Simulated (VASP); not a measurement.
Level of theory: PBEsol GGA, VASP's PBE PAW potentials (set 64) (plane waves; VASP 6.6.1). For the first row: Numerical set-up: 400 eV cut-off, 17×17×10 Γ-centred mesh, tetrahedra with Blöchl corrections, potentials V_sv Ga_d.

| system | energy (eV/atom) |
|---|---|
| VGa (space group P-6m2) | -6.6480 |
| V (bcc) | -9.6347 |
| Ga (alpha) | -3.3489 |

The references are the elements' solids at the same level; no temperature or zero-point terms are added.

Q: What is the formation energy per atom of VGa?

A: The references average (1×(-9.6347) + 1×(-3.3489))/2 = -6.4918 eV, so the formation energy is -6.6480 − (-6.4918) = -0.156 eV/atom.
